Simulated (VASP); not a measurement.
A VASP calculation is set up with these files.

File KPOINTS:
```
Automatic mesh
0
Gamma
5 5 5
0 0 0
```

### POSCAR
```
Na2S
1
    0.0000000000     3.2700000000     3.2700000000
    3.2700000000     0.0000000000     3.2700000000
    3.2700000000     3.2700000000     0.0000000000
Na S
2 1
Direct
  0.2392966361   0.2607033639   0.2759938838
  0.7500000000   0.7500000000   0.7500000000
  0.0000000000   0.0000000000   0.0000000000
```

INCAR:
```
SYSTEM = Na2S
PREC = Accurate
ENCUT = 400
EDIFF = 1E-6
NELM = 100
ALGO = Normal
LREAL = .FALSE.
LASPH = .TRUE.
ISMEAR = 0
SIGMA = 0.05
GGA = PE
LWAVE = .FALSE.
LCHARG = .FALSE.
ISIF = 2
IBRION = 2
NSW = 2
EDIFFG = -0.01
```

POTCAR, in this order: Na_pv S (PBE.64 set). Program: vasp_std.

Output

File standard output:
```
 POSCAR found type information on POSCAR NaS
 POSCAR found :  2 types and       3 ions
 Reading from existing POTCAR
 Reading from existing POTCAR
 LDA part: xc-table for (Slater+PW92), standard interpolation
 POSCAR, INCAR and KPOINTS ok, starting setup
 WAVECAR not read
 entering main loop
       N       E                     dE             d eps       ncg     rms          rms(c)
DAV:   1     0.135095895141E+03    0.13510E+03   -0.93394E+03  1770   0.125E+03
DAV:   2    -0.768881680324E-01   -0.13517E+03   -0.13202E+03  1932   0.337E+02
DAV:   3    -0.106229282437E+02   -0.10546E+02   -0.10454E+02  2166   0.950E+01
DAV:   4    -0.108075305885E+02   -0.18460E+00   -0.18447E+00  2088   0.136E+01
DAV:   5    -0.108112564835E+02   -0.37259E-02   -0.37257E-02  2268   0.193E+00    0.370E+00
DAV:   6    -0.999818707569E+01    0.81307E+00   -0.17890E+00  1982   0.668E+00    0.298E+00
DAV:   7    -0.994482925364E+01    0.53358E-01   -0.23959E-01  1950   0.248E+00    0.195E+00
DAV:   8    -0.995374828172E+01   -0.89190E-02   -0.17804E-02  1836   0.127E+00    0.566E-01
DAV:   9    -0.995374833689E+01   -0.55168E-07   -0.66546E-04  2280   0.222E-01    0.390E-01
DAV:  10    -0.995548588876E+01   -0.17376E-02   -0.32102E-03  1776   0.357E-01    0.107E-01
DAV:  11    -0.995552086290E+01   -0.34974E-04   -0.95975E-05  2124   0.976E-02    0.151E-02
DAV:  12    -0.995554728502E+01   -0.26422E-04   -0.39601E-05  1830   0.357E-02    0.127E-02
DAV:  13    -0.995554751951E+01   -0.23449E-06   -0.58914E-06  1992   0.162E-02
   1 F= -.99555475E+01 E0= -.99555475E+01  d E =-.995555E+01
 curvature:   0.00 expect dE= 0.000E+00 dE for cont linesearch  0.000E+00
 trial: gam= 0.00000 g(F)=  0.632E-02 g(S)=  0.000E+00 ort = 0.000E+00 (trialstep = 0.100E+01)
 search vector abs. value=  0.632E-02
 bond charge predicted
       N       E                     dE             d eps       ncg     rms          rms(c)
DAV:   1    -0.995962057268E+01   -0.40733E-02   -0.94708E-01  1854   0.775E+00    0.143E-01
DAV:   2    -0.996128095923E+01   -0.16604E-02   -0.17128E-02  1986   0.133E+00    0.544E-02
DAV:   3    -0.996129328385E+01   -0.12325E-04   -0.45223E-04  2178   0.224E-01    0.381E-02
DAV:   4    -0.996127941347E+01    0.13870E-04   -0.14536E-04  1818   0.909E-02    0.174E-02
DAV:   5    -0.996128013003E+01   -0.71656E-06   -0.22934E-05  1908   0.418E-02    0.598E-03
DAV:   6    -0.996127989888E+01    0.23116E-06   -0.95367E-07  1220   0.144E-02
   2 F= -.99612799E+01 E0= -.99612799E+01  d E =-.573238E-02
 ZBRENT: can't locate minimum, use default step
 trial-energy change:   -0.005732  1 .order   -0.005727   -0.006316   -0.005137
 step:   4.0000(harm=  5.3585)  dis= 0.03346  next Energy=    -9.972470 (dE=-0.169E-01)
```

**OUTCAR**
```
------------------------ aborting loop because EDIFF is reached ----------------------------------------
  FORCE on cell =-STRESS in cart. coord.  units (eV):
  Direction    XX          YY          ZZ          XY          YZ          ZX
  --------------------------------------------------------------------------------------
  Total        0.1225600      0.1168431      0.1154885      0.0107527     -0.1435925     -0.0597492
  in kB        2.8079290      2.6769510      2.6459167      0.2463505     -3.2897965     -1.3688937
  external PRESSURE =       2.7102656 kB  Pullay stress =       0.0000000 kB
  volume of cell :       69.93
      direct lattice vectors                 reciprocal lattice vectors
     0.000000000  3.270000000  3.270000000    -0.152905199  0.152905199  0.152905199
     3.270000000  0.000000000  3.270000000     0.152905199 -0.152905199  0.152905199
     3.270000000  3.270000000  0.000000000     0.152905199  0.152905199 -0.152905199
 POSITION                                       TOTAL-FORCE (eV/Angst)
 -----------------------------------------------------------------------------------
      1.74216      1.67956      1.63641        -0.220037     -0.091023      0.014364
      4.90947      4.90682      4.90497         0.084384      0.034756     -0.001337
      0.00837      3.27362      3.26862         0.135653      0.056267     -0.013027
 -----------------------------------------------------------------------------------
    total drift:                                0.000336      0.000537     -0.000038
  FREE ENERGIE OF THE ION-ELECTRON SYSTEM (eV)
  ---------------------------------------------------
  free  energy   TOTEN  =        -9.9612798989 eV

  energy  without entropy=       -9.9612798989  energy(sigma->0) =       -9.96127990
```
(Selected blocks of OUTCAR.)

**Question.** From input and log, find the fault in this run and mend it.

**Answer.** The cause: NSW is too small for the relaxation to finish. Convergence was not reached. Against the sound run, the energy per atom (σ→0) goes up by 0.004 eV/atom; the pressure increases by 0.07 GPa; the largest force goes up by 0.231 eV/Å; the band gap drops by 0.04 eV. To mend it, set NSW = 40.

The mended run (PBE GGA, plane waves, VASP's PBE PAW potentials (set 64)) converges, and its OSZICAR ends with
```
   7 F= -.99742431E+01 E0= -.99742431E+01  d E =-.888734E-03
```

The compound is Na2S in the antifluorite structure. In the starting cell atoms are displaced from their ideal sites.
